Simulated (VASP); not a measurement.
```yaml
crystal:
  lattice:
    - [14.21681, 0.00000, 0.00000]
    - [-7.10840, 12.31212, 0.00000]
    - [0.00000, 0.00000, 24.93578]
  atoms:
    - { symbol: Te, position: [0.08333, 0.16667, 0.07911] }
    - { symbol: Te, position: [0.16667, 0.08333, 0.92089] }
    - { symbol: Te, position: [0.16667, 0.08333, 0.77611] }
    - { symbol: Te, position: [0.08333, 0.16667, 0.22389] }
    - { symbol: Te, position: [0.08333, 0.41667, 0.07911] }
    - { symbol: Te, position: [0.16667, 0.33333, 0.92089] }
    - { symbol: Te, position: [0.16667, 0.33333, 0.77611] }
    - { symbol: Te, position: [0.08333, 0.41667, 0.22389] }
    - { symbol: Te, position: [0.08333, 0.66667, 0.07911] }
    - { symbol: Te, position: [0.16667, 0.58333, 0.92089] }
    - { symbol: Te, position: [0.16667, 0.58333, 0.77611] }
    - { symbol: Te, position: [0.08333, 0.66667, 0.22389] }
    - { symbol: Te, position: [0.08333, 0.91667, 0.07911] }
    - { symbol: Te, position: [0.16667, 0.83333, 0.92089] }
    - { symbol: Te, position: [0.16667, 0.83333, 0.77611] }
    - { symbol: Te, position: [0.08333, 0.91667, 0.22389] }
    - { symbol: Te, position: [0.33333, 0.16667, 0.07911] }
    - { symbol: Te, position: [0.41667, 0.08333, 0.92089] }
    - { symbol: Te, position: [0.41667, 0.08333, 0.77611] }
    - { symbol: Te, position: [0.33333, 0.16667, 0.22389] }
    - { symbol: Te, position: [0.33333, 0.41667, 0.07911] }
    - { symbol: Te, position: [0.41667, 0.33333, 0.92089] }
    - { symbol: Te, position: [0.41667, 0.33333, 0.77611] }
    - { symbol: Te, position: [0.33333, 0.41667, 0.22389] }
    - { symbol: Te, position: [0.33333, 0.66667, 0.07911] }
    - { symbol: Te, position: [0.41667, 0.58333, 0.92089] }
    - { symbol: Te, position: [0.41667, 0.58333, 0.77611] }
    - { symbol: Te, position: [0.33333, 0.66667, 0.22389] }
    - { symbol: Te, position: [0.33333, 0.91667, 0.07911] }
    - { symbol: Te, position: [0.41667, 0.83333, 0.92089] }
    - { symbol: Te, position: [0.41667, 0.83333, 0.77611] }
    - { symbol: Te, position: [0.33333, 0.91667, 0.22389] }
    - { symbol: Te, position: [0.58333, 0.16667, 0.07911] }
    - { symbol: Te, position: [0.66667, 0.08333, 0.92089] }
    - { symbol: Te, position: [0.66667, 0.08333, 0.77611] }
    - { symbol: Te, position: [0.58333, 0.16667, 0.22389] }
    - { symbol: Te, position: [0.58333, 0.41667, 0.07911] }
    - { symbol: Te, position: [0.66667, 0.33333, 0.92089] }
    - { symbol: Te, position: [0.66667, 0.33333, 0.77611] }
    - { symbol: Te, position: [0.58333, 0.41667, 0.22389] }
    - { symbol: Te, position: [0.58333, 0.66667, 0.07911] }
    - { symbol: Te, position: [0.66667, 0.58333, 0.92089] }
    - { symbol: Te, position: [0.66667, 0.58333, 0.77611] }
    - { symbol: Te, position: [0.58333, 0.66667, 0.22389] }
    - { symbol: Te, position: [0.58333, 0.91667, 0.07911] }
    - { symbol: Te, position: [0.66667, 0.83333, 0.92089] }
    - { symbol: Te, position: [0.66667, 0.83333, 0.77611] }
    - { symbol: Te, position: [0.58333, 0.91667, 0.22389] }
    - { symbol: Te, position: [0.83333, 0.16667, 0.07911] }
    - { symbol: Te, position: [0.91667, 0.08333, 0.92089] }
    - { symbol: Te, position: [0.91667, 0.08333, 0.77611] }
    - { symbol: Te, position: [0.83333, 0.16667, 0.22389] }
    - { symbol: Te, position: [0.83333, 0.41667, 0.07911] }
    - { symbol: Te, position: [0.91667, 0.33333, 0.92089] }
    - { symbol: Te, position: [0.91667, 0.33333, 0.77611] }
    - { symbol: Te, position: [0.83333, 0.41667, 0.22389] }
    - { symbol: Te, position: [0.83333, 0.66667, 0.07911] }
    - { symbol: Te, position: [0.91667, 0.58333, 0.92089] }
    - { symbol: Te, position: [0.91667, 0.58333, 0.77611] }
    - { symbol: Te, position: [0.83333, 0.66667, 0.22389] }
    - { symbol: Te, position: [0.83333, 0.91667, 0.07911] }
    - { symbol: Te, position: [0.91667, 0.83333, 0.92089] }
    - { symbol: Te, position: [0.91667, 0.83333, 0.77611] }
    - { symbol: Te, position: [0.83333, 0.91667, 0.22389] }
    - { symbol: Mo, position: [0.08333, 0.16667, 0.84847] }
    - { symbol: Mo, position: [0.16667, 0.08333, 0.15153] }
    - { symbol: Mo, position: [0.08333, 0.41667, 0.84847] }
    - { symbol: Mo, position: [0.16667, 0.33333, 0.15153] }
    - { symbol: Mo, position: [0.08333, 0.66667, 0.84847] }
    - { symbol: Mo, position: [0.16667, 0.58333, 0.15153] }
    - { symbol: Mo, position: [0.08333, 0.91667, 0.84847] }
    - { symbol: Mo, position: [0.16667, 0.83333, 0.15153] }
    - { symbol: Mo, position: [0.33333, 0.16667, 0.84847] }
    - { symbol: Mo, position: [0.41667, 0.08333, 0.15153] }
    - { symbol: Mo, position: [0.33333, 0.41667, 0.84847] }
    - { symbol: Mo, position: [0.41667, 0.33333, 0.15153] }
    - { symbol: Mo, position: [0.33333, 0.66667, 0.84847] }
    - { symbol: Mo, position: [0.41667, 0.58333, 0.15153] }
    - { symbol: Mo, position: [0.33333, 0.91667, 0.84847] }
    - { symbol: Mo, position: [0.41667, 0.83333, 0.15153] }
    - { symbol: Mo, position: [0.58333, 0.16667, 0.84847] }
    - { symbol: Mo, position: [0.66667, 0.08333, 0.15153] }
    - { symbol: Mo, position: [0.58333, 0.41667, 0.84847] }
    - { symbol: Mo, position: [0.66667, 0.33333, 0.15153] }
    - { symbol: Mo, position: [0.58333, 0.66667, 0.84847] }
    - { symbol: Mo, position: [0.66667, 0.58333, 0.15153] }
    - { symbol: Mo, position: [0.58333, 0.91667, 0.84847] }
    - { symbol: Mo, position: [0.66667, 0.83333, 0.15153] }
    - { symbol: Mo, position: [0.83333, 0.16667, 0.84847] }
    - { symbol: Mo, position: [0.91667, 0.08333, 0.15153] }
    - { symbol: Mo, position: [0.83333, 0.41667, 0.84847] }
    - { symbol: Mo, position: [0.91667, 0.33333, 0.15153] }
    - { symbol: Mo, position: [0.83333, 0.66667, 0.84847] }
    - { symbol: Mo, position: [0.91667, 0.58333, 0.15153] }
    - { symbol: Mo, position: [0.83333, 0.91667, 0.84847] }
    - { symbol: Mo, position: [0.91667, 0.83333, 0.15153] }
```

Calculation: PBE GGA, VASP's PBE PAW potentials (set 64) (plane waves; VASP). Numerical set-up: PREC = Normal, LREAL = Auto, 400 eV cut-off, 1×1×1 Γ-centred mesh, Gaussian smearing of 0.050 eV, potentials Te Mo.

The supercell is sampled at Γ alone, which is coarse: total energies, pressure and levels can be off, energies of defects by several tenths of an eV.

Problem. Predict the energy per atom (σ→0).

Solution. 
```yaml
energy per atom (σ→0): -6.030 eV/atom
```

The absolute energy has meaning only against runs of the same code, potentials and settings.

The cell is a supercell, built from a database entry that may be metastable or hypothetical.
